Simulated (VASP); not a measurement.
Method: LDA (Ceperley-Alder, Perdew-Zunger), VASP's LDA PAW potentials (set 64) (plane waves; VASP 6.6.1).

A VASP calculation is set up with these files.

### KPOINTS
```
kpoints
0
Gamma
 9 9 3
```

**INCAR**
```
! general
SYSTEM  = TaSe2
PREC    = Accurate
ENCUT   = 400   ! plane-wave cut-off (eV)
LREAL   = .False.   ! projection in real space or not
LASPH   = .True.

! electronic loop
EDIFF   = 1E-6   ! SCF stop (eV)
NELM    = 100
ALGO    = Normal
LMAXMIX = 6   ! l cut-off of mixed one-centre charges

! smearing
ISMEAR  = 1   ! Methfessel-Paxton
SIGMA   = 0.1   ! width (eV)

! ions
IBRION  = 2   ! conjugate gradients
NSW     = 60   ! most ionic steps
ISIF    = 3   ! ions, shape and volume
EDIFFG  = -0.02   ! ionic stop

! output
LWAVE   = .False.
LCHARG  = .False.
```

POSCAR:
```
TaSe2
1
    3.3960912546     0.0000000000    -0.0000000000
   -1.6980456273     2.9411011691     0.0000000000
    0.0000000000    -0.0000000000    12.1637881574
Ta Se
2 4
Direct
  0.0000000000   0.0000000000   0.2500000000
  0.0000000000   0.0000000000   0.7500000000
  0.3333330000   0.6666670000   0.1133293075
  0.6666670000   0.3333330000   0.6133293075
  0.3333330000   0.6666670000   0.3866706925
  0.6666670000   0.3333330000   0.8866706925
```

POTCAR, in this order: Ta_pv Se (LDA.64 set). Program: vasp_std.

### Question
What will the output report for the number of irreducible k-points (NKPTS), number of bands (NBANDS), largest plane-wave count, number of space-group operations, FFT grid (NGX, NGY, NGZ)?

### Answer

The number of irreducible k-points (NKPTS) comes out as 24 and the number of bands (NBANDS) is 27. The largest plane-wave count is 2247. The number of space-group operations comes out as 24. The FFT grid (NGX, NGY, NGZ) comes out as 24 × 24 × 80.

The structure comes from a measured TaSe2 entry (P6_3/mmc) of the Crystallography Open Database, whose conditions weren't checked. This run relaxes it. Symmetry was kept, so distortions that lower it aren't found. The start is the result of an earlier pass.
